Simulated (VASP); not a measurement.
A run of VASP 6.6.1 is set up as follows.

The input INCAR:

```
PREC = Accurate ; ENCUT = 520
EDIFF = 1E-6 ; ISMEAR = 0
SIGMA = 0.1 ; LREAL = F
LASPH = T ; NELM = 100
ALGO = Fast ; ISIF = 2
LWAVE = F ; LCHARG = F
GGA = PE ; NBANDS = 16
```

The input KPOINTS:

```
regular mesh
0
Gamma
  6 6 6
```

Contents of POSCAR:

```
B4C
1.0
   -2.1887109402      2.1887109402      2.1887109402
    2.1887109402     -2.1887109402      2.1887109402
    2.1887109402      2.1887109402     -2.1887109402
B C
4 1
Direct
    0.3440000000      0.3440000000      0.3440000000
    0.6560000000      0.0000000000      0.0000000000
    0.0000000000      0.0000000000      0.6560000000
    0.0000000000      0.6560000000      0.0000000000
    0.0000000000      0.0000000000      0.0000000000
```

Potentials or basis: VASP PAW PBE potentials, release 64 (B, C).

Command:

```bash
$ cat potpaw_PBE.64/B/POTCAR potpaw_PBE.64/C/POTCAR > POTCAR
$ mpirun -np 1 vasp_std > vasp.out
```

Problem. What does it give for the largest force?

Solution. 11.029 eV/Å.

Problem. Estimate the band gap on the k mesh.

Solution. None (metal or under the smearing width).

Forces in eV/Å, atoms in the order of the input:
```
B    6.367  6.367  6.367
B    6.367 -6.367 -6.367
B   -6.367 -6.367  6.367
B   -6.367  6.367 -6.367
C    0.000  0.000  0.000
```

Caveat: forces of over 1 eV/Å show positions far from the minimum, so gaps and moduli don't describe the material at rest.

Run time: the PBE single point behind this (5 atoms in its input) needed 7.9 s on one MPI rank of Intel Xeon Platinum 8488C (Sapphire Rapids). The host was shared with other jobs, which can slow a run.
